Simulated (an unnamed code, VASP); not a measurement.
# WSeS (WSSe monolayer): VASP beside the unnamed code

One calculation is typed for both programs; each brings its own data sets and cutoff. How far apart do they land?

Method: plane waves, with VASP 6.6.1 beside it; band structure at PBE and single point at PBE, in the unnamed code.

## Step 1: The structure

The cell holds 3 atoms: 1 W, 1 S and 1 Se. Its edges and angles: a = 3.252 Å, b = 3.252 Å, c = 11.000 Å, α = 90.0°, β = 90.0°, γ = 120.0°. Vacuum lies along c.

As a file:

```cif
data_structure
_symmetry_space_group_name_H-M 'P 1'
_symmetry_Int_Tables_number 1
_cell_length_a 3.2525
_cell_length_b 3.2525
_cell_length_c 11.0000
_cell_angle_alpha 90.000
_cell_angle_beta 90.000
_cell_angle_gamma 120.000
_cell_volume 100.78
loop_
_atom_site_label
_atom_site_type_symbol
_atom_site_fract_x
_atom_site_fract_y
_atom_site_fract_z
_atom_site_occupancy
W1 W 0.33333 0.66667 0.50537 1
S2 S 0.66667 0.33333 0.64476 1
Se3 Se 0.66667 0.33333 0.34987 1
```

## Step 2: VASP: band structure, PBE

The same path points are solved in both programs, so levels can be compared one by one.

Lines of VASP's logs that name or quote its potential files are left out.

INCAR

```
SYSTEM = WSeS
PREC = Accurate
ENCUT = 340
EDIFF = 1E-08
NELM = 100
ISMEAR = 0
SIGMA = 0.01
LREAL = .FALSE.
ALGO = Normal
GGA = PE
NBANDS = 19
LASPH = .TRUE.
LORBIT = 11
LWAVE = .TRUE.
LCHARG = .FALSE.
KPAR = 8
```

POSCAR

```
WSeS
1.0
    3.2525000000      0.0000000000      0.0000000000
   -1.6262500000      2.8167476258      0.0000000000
    0.0000000000      0.0000000000     11.0000000000
W S Se
1 1 1
Direct
    0.3333333333      0.6666666667      0.5053739765
    0.6666666667      0.3333333333      0.6447587873
    0.6666666667      0.3333333333      0.3498672362
```

KPOINTS

```
Automatic mesh
0
Gamma
9 9 1
0 0 0
```

KPOINTS_OPT

```
Line mode
12
Line-mode
Reciprocal
  0.00000000   0.00000000   0.00000000 GAMMA
  0.50000000   0.00000000   0.00000000 M

  0.50000000   0.00000000   0.00000000 M
  0.33333333   0.33333333   0.00000000 K

  0.33333333   0.33333333   0.00000000 K
  0.00000000   0.00000000   0.00000000 GAMMA

  0.00000000   0.00000000   0.00000000 GAMMA
  0.00000000   0.00000000   0.50000000 A

  0.00000000   0.00000000   0.50000000 A
  0.50000000   0.00000000   0.50000000 L

  0.50000000   0.00000000   0.50000000 L
  0.33333333   0.33333333   0.50000000 H

  0.33333333   0.33333333   0.50000000 H
  0.00000000   0.00000000   0.50000000 A

  0.50000000   0.00000000   0.50000000 L
  0.50000000   0.00000000   0.00000000 M

  0.33333333   0.33333333   0.00000000 K
  0.33333333   0.33333333   0.50000000 H
```

Potentials, in the order of the species: W_sv_GW, S_GW and Se_GW (PBE family, release 64).

Started as:

```
mpirun -np 8 vasp_std
```

Numbers of over 12 decimals in the logs are rounded to 6 here.

What it wrote:

```text
[banner, memory and clock lines left out]
running    8 mpi-ranks, on    1 nodes
 distrk:  each k-point on    1 cores,    8 groups
 distr:  one band on    1 cores,    1 groups

 POSCAR found type information on POSCAR W S Se
 POSCAR found :  3 types and       3 ions
|                                                                             |
|           W    W    AA    RRRRR   N    N  II  N    N   GGGG   !!!           |
|           W    W   A  A   R    R  NN   N  II  NN   N  G    G  !!!           |
|           W    W  A    A  R    R  N N  N  II  N N  N  G       !!!           |
|           W WW W  AAAAAA  RRRRR   N  N N  II  N  N N  G  GGG   !            |
|           WW  WW  A    A  R   R   N   NN  II  N   NN  G    G                |
|           W    W  A    A  R    R  N    N  II  N    N   GGGG   !!!           |
|                                                                             |
|     For optimal performance we recommend to set                             |
|       NCORE = 2 up to number-of-cores-per-socket                            |
|     NCORE specifies how many cores store one orbital (NPAR=cpu/NCORE).      |
|     This setting can greatly improve the performance of VASP for DFT.       |
|     The default, NCORE=1 might be grossly inefficient on modern             |
|     multi-core architectures or massively parallel machines. Do your        |
|     Unfortunately you need to use the default for GW and RPA                |
|     calculations (for HF NCORE is supported but not extensively tested      |
|     yet).                                                                   |
|                                                                             |

 LDA part: xc-table for (Slater+PW92), standard interpolation
 POSCAR, INCAR and KPOINTS ok, starting setup
 FFT: planning ... GRIDC
 FFT: planning ... GRID_SOFT
 FFT: planning ... GRID
 WAVECAR not read
 entering main loop
       N       E                     dE             d eps       ncg     rms          rms(c)
DAV:   1     0.161755871754E+03    0.16176E+03   -0.11725E+04   568   0.854E+02
DAV:   2    -0.174853296123E+02   -0.17924E+03   -0.17760E+03   656   0.252E+02
DAV:   3    -0.270604175237E+02   -0.95751E+01   -0.95283E+01   645   0.621E+01
DAV:   4    -0.272155330534E+02   -0.15512E+00   -0.15484E+00   727   0.714E+00
DAV:   5    -0.272168647065E+02   -0.13317E-02   -0.13316E-02   633   0.523E-01    0.710E+01
DAV:   6    -0.249637421805E+02    0.22531E+01   -0.14329E+01   512   0.177E+01    0.701E+01
DAV:   7    -0.247117893495E+02    0.25195E+00   -0.19754E+00   541   0.693E+00    0.284E+01
DAV:   8    -0.246742378081E+02    0.37552E-01   -0.20371E-01   570   0.260E+00    0.862E+00
DAV:   9    -0.246698903416E+02    0.43475E-02   -0.16365E-02   618   0.777E-01    0.584E-01
DAV:  10    -0.246686057587E+02    0.12846E-02   -0.47264E-03   597   0.411E-01    0.805E-02
DAV:  11    -0.246682729307E+02    0.33283E-03   -0.61934E-04   598   0.126E-01    0.187E-01
DAV:  12    -0.246681475182E+02    0.12541E-03   -0.53052E-04   583   0.929E-02    0.376E-02
DAV:  13    -0.246683213505E+02   -0.17383E-03   -0.29778E-04   543   0.772E-02    0.391E-02
DAV:  14    -0.246683852988E+02   -0.63948E-04   -0.56966E-05   520   0.407E-02    0.404E-02
DAV:  15    -0.246683916902E+02   -0.63914E-05   -0.78983E-06   531   0.168E-02    0.858E-03
DAV:  16    -0.246683939793E+02   -0.22891E-05   -0.13646E-06   551   0.616E-03    0.224E-03
DAV:  17    -0.246683951158E+02   -0.11365E-05   -0.33292E-07   585   0.266E-03    0.327E-03
DAV:  18    -0.246683951564E+02   -0.40624E-07   -0.54174E-08   529   0.130E-03    0.900E-04
DAV:  19    -0.246683951584E+02   -0.20204E-08   -0.11062E-08   425   0.562E-04
   1 F= -.24668395E+02 E0= -.24668395E+02  d E =-.146217E-15
 Start KPOINTS_OPT (optional k-point list driver)
k-point batch [1-12\108]
       N       E                     dE             ncg
DAV:   1    -0.285447034896E+04   -0.72200E+04      592
DAV:   2    -0.505674923263E+04   -0.22023E+04      692
DAV:   3    -0.519352027802E+04   -0.13677E+03      629
DAV:   4    -0.519630584450E+04   -0.27856E+01      644
DAV:   5    -0.519636520771E+04   -0.59363E-01      612
DAV:   6    -0.519636761765E+04   -0.24099E-02      676
DAV:   7    -0.519636777274E+04   -0.15509E-03      631
DAV:   8    -0.519636778591E+04   -0.13165E-04      644
DAV:   9    -0.519636778595E+04   -0.43642E-07      541
DAV:  10    -0.519636778595E+04    0.14643E-09      460
[...]
k-point batch [97-108\108]
       N       E                     dE             ncg
DAV:   1    -0.339333647855E+04   -0.13745E+05      616
DAV:   2    -0.518237958102E+04   -0.17890E+04      760
DAV:   3    -0.526202228448E+04   -0.79643E+02      600
DAV:   4    -0.526364877058E+04   -0.16265E+01      627
DAV:   5    -0.526368429340E+04   -0.35523E-01      589
DAV:   6    -0.526368582932E+04   -0.15359E-02      671
DAV:   7    -0.526368583388E+04   -0.45671E-05      597
DAV:   8    -0.526368583395E+04   -0.63706E-07      645
DAV:   9    -0.526368583395E+04    0.77671E-09      490
 writing wavefunctions
```

OUTCAR, selected parts (step 2):

```text
ion  position               nearest neighbor table
   1  0.333  0.667  0.505-   2 2.42   2 2.42   2 2.42   3 2.54   3 2.54   3 2.54
   2  0.667  0.333  0.645-   1 2.42   1 2.42   1 2.42
   3  0.667  0.333  0.350-   1 2.54   1 2.54   1 2.54

  LATTYP: Found a hexagonal cell.
 ALAT       =     3.2525000000
 C/A-ratio  =     3.3820138355

 Subroutine GETGRP returns: Found  6 space group operations
 (whereof  6 operations were pure point group operations)

The static configuration has the point symmetry C_3v.

 Found     12 irreducible k-points:

   k-points           NKPTS =     12   k-points in BZ     NKDIM =     12   number of bands    NBANDS=     19

   dimension x,y,z NGX =    20 NGY =   20 NGZ =   70
   dimension x,y,z NGXF=    40 NGYF=   40 NGZF=  140

   ENCUT  =  340.0 eV  24.99 Ry    5.00 a.u.   4.89  4.89 16.54*2*pi/ulx,y,z

   NELECT =      26.0000    total number of electrons

 k-points in reciprocal lattice and weights: Automatic mesh
   0.00000000  0.00000000  0.00000000       0.012
   0.11111111  0.00000000  0.00000000       0.074
   0.22222222 -0.00000000  0.00000000       0.074
   0.33333333  0.00000000  0.00000000       0.074
   0.44444444 -0.00000000  0.00000000       0.074
   0.11111111  0.11111111  0.00000000       0.074
   0.22222222  0.11111111  0.00000000       0.148
   0.33333333  0.11111111  0.00000000       0.148
   0.44444444  0.11111111  0.00000000       0.074
   0.22222222  0.22222222  0.00000000       0.074
   0.33333333  0.22222222  0.00000000       0.148
   0.33333333  0.33333333  0.00000000       0.025

 average (electrostatic) potential at core
       1 -95.3891       2 -93.2891       3 -56.7932

 E-fermi :   1.4841

 k-point     1 :       0.0000    0.0000    0.0000
  band No.  band energies     occupation
    ...
      9      -1.2722      2.00000
     10      -0.7489      2.00000
     11       0.1518      2.00000
     12       0.1518      2.00000
     13       1.3714      2.00000
     14       4.3330      0.00000
     15       4.3330      0.00000
     16       4.5842      0.00000
     17       4.5842      0.00000
     18       5.7559      0.00000
    ...

 k-point     2 :       0.1111    0.0000    0.0000
  band No.  band energies     occupation
    ...
      9      -1.1413      2.00000
     10      -1.0737      2.00000
     11      -0.0891      2.00000
     12       0.1380      2.00000
     13       1.2770      2.00000
     14       3.9542      0.00000
     15       4.1725      0.00000
     16       4.3361      0.00000
     17       4.7034      0.00000
     18       6.2102      0.00000
    ...

 k-point     3 :       0.2222   -0.0000    0.0000
  band No.  band energies     occupation
    ...
      9      -1.9407      2.00000
     10      -1.0957      2.00000
     11      -0.2573      2.00000
     12      -0.1513      2.00000
     13       0.7990      2.00000
     14       3.4897      0.00000
     15       3.9889      0.00000
     16       4.3610      0.00000
     17       5.3110      0.00000
     18       6.8788      0.00000
    ...

  Total       -0.5199459     -0.5199459     -0.3521728     -0.0000000      0.0000000      0.0000000
  in kB       -8.2662940     -8.2662940     -5.5989740     -0.0000000      0.0000000      0.0000000
  external PRESSURE =      -7.3771873 kB  Pullay stress =       0.0000000 kB

  energy-cutoff  :      340.00
  volume of cell :      100.78
      direct lattice vectors                 reciprocal lattice vectors
     3.252500000  0.000000000  0.000000000     0.307455803  0.177509691  0.000000000
    -1.626250000  2.816747626  0.000000000     0.000000000  0.355019382  0.000000000
     0.000000000  0.000000000 11.000000000     0.000000000  0.000000000  0.090909091

 POSITION                                       TOTAL-FORCE (eV/Angst)
 -----------------------------------------------------------------------------------
     -0.00000      1.87783      5.55911         0.000000     -0.000000     -0.009660
      1.62625      0.93892      7.09235        -0.000000     -0.000000      0.084090
      1.62625      0.93892      3.84854        -0.000000      0.000000     -0.074430
 -----------------------------------------------------------------------------------
    total drift:                                0.000001     -0.000000     -0.000594

  FREE ENERGIE OF THE ION-ELECTRON SYSTEM (eV)
  ---------------------------------------------------
  free  energy   TOTEN  =       -24.6683951584 eV

  energy  without entropy=      -24.6683951584  energy(sigma->0) =      -24.66839516

 total charge
# of ion       s       p       d       f       tot
--------------------------------------------------
    1        3.015   6.020   3.036   0.053  12.123
    2        1.345   2.320   0.075   0.000   3.740
    3        1.467   2.310   0.068   0.000   3.845
--------------------------------------------------
tot          5.827  10.650   3.179   0.053  19.708

[... 3 further parts left out ...]
```

This run has no spin polarisation, although W can carry a moment.

## Step 3: unnamed code: band structure, PBE

The unnamed code runs on its default PAW (the set named soft_2) files.

The same cell, functional, mesh and smearing now go to the unnamed code, which takes its cutoff from its data sets.

input.yaml

```yaml
crystal:
  lattice:
    - [3.2525, 0.0, 0.0]
    - [-1.62625, 2.8167476258, 0.0]
    - [0.0, 0.0, 11.0]
  atoms:
    - { symbol: W, position: [0.3333333333, 0.6666666667, 0.5053739765] }
    - { symbol: S, position: [0.6666666667, 0.3333333333, 0.6447587873] }
    - { symbol: Se, position: [0.6666666667, 0.3333333333, 0.3498672362] }
hamiltonian:
  xc: pbe
  pseudopotentials: { kind: paw }
kpoints:
  mp_grid: { grid: [9, 9, 1] }
  band_path:
    path:
      - [0.0, 0.0, 0.0]
      - [0.13636, 0.0, 0.0]
      - [0.31818, 0.0, 0.0]
      - [0.5, 0.0, 0.0]
      - [0.4697, 0.06061, 0.0]
      - [0.40909, 0.18182, 0.0]
      - [0.34848, 0.30303, 0.0]
      - [0.33333, 0.33333, 0.0]
      - [0.30303, 0.30303, 0.0]
      - [0.18182, 0.18182, 0.0]
      - [0.06061, 0.06061, 0.0]
      - [0.0, 0.0, 0.0]
      - [0.0, 0.0, 0.18182]
      - [0.0, 0.0, 0.36364]
      - [0.0, 0.0, 0.5]
      - [0.13636, 0.0, 0.5]
      - [0.31818, 0.0, 0.5]
      - [0.5, 0.0, 0.5]
      - [0.4697, 0.06061, 0.5]
      - [0.40909, 0.18182, 0.5]
      - [0.34848, 0.30303, 0.5]
      - [0.33333, 0.33333, 0.5]
      - [0.30303, 0.30303, 0.5]
      - [0.18182, 0.18182, 0.5]
      - [0.06061, 0.06061, 0.5]
      - [0.5, 0.0, 0.5]
      - [0.5, 0.0, 0.31818]
      - [0.5, 0.0, 0.13636]
      - [0.5, 0.0, 0.0]
      - [0.33333, 0.33333, 0.13636]
      - [0.33333, 0.33333, 0.31818]
      - [0.33333, 0.33333, 0.5]
    npoints: 1
scf:
  occupations: { method: gaussian, width: 0.01 }
  n_extra_bands: 7
output:
  forces: true
  eigenvalues: true
  write_density: true
  write_potential: true
  elf: true
  volumetric_format: npy
```

Started as:

```
dft run input.yaml --threads 2 --pin off --max-ram 4608MiB --backend cpu --events-out ev --progress --plain --runs-dir out
```

What it wrote:

```text
scf.n_extra_bands = 7 over 18 filled bands (N_el = 36.0): the run solves 25 bands
Engine: dft, aarch64-unknown-linux-gnu
Pseudopotentials: kind: paw
Pseudopotential: W, paw, valence charge 14, recommended cutoff 420 eV (normal), W.paw
Pseudopotential: S, paw, valence charge 6, recommended cutoff 420 eV (normal), S.paw
Pseudopotential: Se, paw, valence charge 16, recommended cutoff 420 eV (normal), Se.paw
Functional definition: PBE
  parameter kappa = 0.804
  parameter beta = 0.066725
  exchange = pbe_x(kappa = kappa, mu = beta*pi^2/3)
  correlation = pbe_c(beta = beta)
Crystal: 3 atoms, lattice volume = 100.776 Å³
Basis set: ecut = 420 eV, 2005 PW (Γ), exchange–correlation on 48×48×150 points (8 copies of the dense FFT grid, shifted against one another)
Bands: 25, of which v1, the nominal top of the filled ones, is band 18 counted from 1 (17 counted from 0)
Symmetry: 6 space group operations
Space group: P3m1 (ITA 156), of the structure as read, at distance tolerance 4.7e-5 Å
k-points: 12 of 81 (time reversal used)
Non-local potential: W, projectors of the file, l = 0: 3, l = 1: 2, l = 2: 2, l = 3: 1
Non-local potential: S, projectors of the file, l = 0: 2, l = 1: 2, l = 2: 2
Non-local potential: Se, projectors of the file, l = 0: 2, l = 1: 2, l = 2: 3, l = 3: 1
PAW form: soft (Blöchl's): semilocal exchange-correlation on the pseudo side does not see the compensation charge
PAW one-centre angular grid: W, 590 points (default); XC on 64 Gauss nodes
PAW one-centre angular grid: S, 110 points (default); XC on 64 Gauss nodes
PAW one-centre angular grid: Se, 590 points (default); XC on 64 Gauss nodes
Initial density: superposition of atomic densities (neutral atoms: chi_scale 0, normalization atom), corrected by the library's trained network
Initial wavefunctions: pseudopotential atomic-orbital guess
Functional: x = pbe(κ = 0.804, μ = 0.219515), c = pbe(β = 0.066725)
SCF iter   1: F=—  HF=-16758.013813 eV  |F-HF|=—  |Δ(HF+E_count)|=         —  Δρ=3.85e-3  dr2=1.06e-2  ethr=1.77e-3  ⟨swp⟩=8.2  Hψ=1685  notcnv=0
preconditioner: auto → none  [insulator: Δε(μ)=1.697 eV  Ē_g=10.052 eV  σ=0.010 eV  W_gap=1.00  n_scr=14 (ndim 8)  ℏωp=15.7 eV  f_vac=0.428  D(μ)=0.00/eV (n_scr^D=0)  ε∞_Penn≈3.4]
SCF iter   2: F=—  HF=-16758.021229 eV  |F-HF|=—  |Δ(HF+E_count)|=   7.42e-3  Δρ=2.99e-3  dr2=2.83e-2  ethr=2.94e-5  ⟨swp⟩=3.2  Hψ=637  notcnv=0  defer=27
SCF iter   3: F=—  HF=-16758.019169 eV  |F-HF|=—  |Δ(HF+E_count)|=   2.06e-3  Δρ=1.77e-3  dr2=6.87e-3  ethr=2.94e-5  ⟨swp⟩=3.0  Hψ=460  notcnv=0  defer=27
SCF iter   4: F=—  HF=-16758.019711 eV  |F-HF|=—  |Δ(HF+E_count)|=   5.42e-4  Δρ=8.62e-4  dr2=1.33e-3  ethr=1.91e-5  ⟨swp⟩=2.3  Hψ=363  notcnv=0  defer=27
SCF iter   5: F=—  HF=-16758.019735 eV  |F-HF|=—  |Δ(HF+E_count)|=   2.40e-5  Δρ=3.33e-4  dr2=7.45e-5  ethr=3.70e-6  ⟨swp⟩=2.3  Hψ=406  notcnv=0  defer=27
SCF iter   6: F=—  HF=-16758.019726 eV  |F-HF|=—  |Δ(HF+E_count)|=   9.44e-6  Δρ=1.32e-4  dr2=6.24e-6  ethr=2.07e-7  ⟨swp⟩=2.0  Hψ=403  notcnv=0  defer=27
SCF iter   7: F=—  HF=-16758.019734 eV  |F-HF|=—  |Δ(HF+E_count)|=   8.14e-6  Δρ=2.68e-5  dr2=3.02e-7  ethr=1.73e-8  ⟨swp⟩=2.0  Hψ=419  notcnv=0  defer=27
SCF iter   8: F=-16758.019734 eV  HF=-16758.019734 eV  |F-HF|=1.76e-8  |Δ(HF+E_count)|=   4.30e-7  Δρ=4.32e-6  dr2=8.70e-9  ethr=2.78e-10  ⟨swp⟩=17.2  Hψ=2405  notcnv=0
SCF 1 converged in 8 iterations: F = -16758.019734 eV  dr2 = 8.70e-9
  greatest PAW one-centre occupation: 1.000 electrons in one spin orbital (limit 2), on the Se atom at site 2 (counted from 0), in its partial waves of l = 2
NSCF: frozen V_eff on 32 k-points
WARN: The output density's exchange-correlation potential varies sharply where the density is thin. Do not read a vacuum level from v_tot or v_xc, or from such a field of the output density. On a cell that repeats whose density bears no net charge and no dipole along the vacuum's axis use v_es (v_loc + v_h of the components); under efield.dipole_correction with no amplitude use v_es + v_field, which holds any externa [...]
SCF converged after 8 iterations
Free energy (F): -16758.019734 eV
Harris-Foulkes:  -16758.019734 eV  (|F-HF|=1.76e-8)
Internal energy: -16758.019734 eV  (E = F + TS)
E sigma→0 (E₀):  -16758.019734 eV
Fermi energy:    5.222739 eV
--- Per-component energies (eV) ---
  E_band       = -789.334258
  E_kinetic    = 676.494763
  E_local      = -11344.364847  (includes V_loc(G=0)·N_el)
  E_nonlocal   = -566.414050
  E_hartree    = 5390.702737
  E_xc         = -468.712904
  E_vxc        = -425.035327  (∫ρ·V_xc dr)
  E_paw        = -11074.250181  (= ΣΔE_a)
  E_vpaw       = 88.581390  (= ΣTr[D̂ρ^β])
  E_aug_tail   = -0.000665  (compensation charges beyond the density's cutoff)
  E_ewald      = 628.525412
  E_smearing   = -0.000000  (= −TS)
  E_closure    = -0.000000  (closes the sum)
  Σ components = -16758.019734   (vs F -16758.019734, Δ=0.00e0)
--- Forces (eV/Å), atoms counted from 1 ---
  atom   1  W      0.00000000     0.00000000    -0.01569893
  atom   2  S      0.00000000    -0.00000000     0.06287796
  atom   3  Se     0.00000000    -0.00000000    -0.04719503
  max |Σ_I F_I| component: 1.60e-5 eV/Å
--- Band table (eV; the first three rows and the last of 12) ---
  k-point 0: bands = [... 14 lower, 2.1965, 3.0999, 3.0999, 4.3187, 7.2839, 7.2839, 7.5291, 7.5291, ... 3 higher]
  k-point 1: bands = [... 14 lower, 1.8734, 2.8591, 3.0844, 4.2244, 6.9017, 7.1234, 7.2845, 7.6512, ... 3 higher]
  k-point 2: bands = [... 14 lower, 1.8513, 2.6913, 2.7934, 3.7465, 6.4382, 6.9371, 7.3127, 8.2599, ... 3 higher]
  k-point 11: bands = [... 14 lower, 0.5948, 1.1467, 2.0779, 4.3783, 6.0672, 7.4993, 8.1360, 9.5709, ... 3 higher]
```

Wall time 6.6 s (2 threads of Arm Neoverse N1, shared host); peak memory 0.34 GiB.

The column dr2 measures how far the density is from self-consistency, as an energy; F and HF (Harris–Foulkes) agree once it is small.

(Part 1 of 2 ends here.)

[Lines on the potential files, build, host, timing and source positions are cut from VASP's logs without a mark.]

[Logs are printed without paths, hosts, clocks, repeated set-up lines and the standing remarks that a program may print on its own settings, such as how far it seeks lower states.]

[Hosts, paths, dates, database ids (printed as entryN), source tags and the programs' standing remarks are cut or masked in the printed files.]
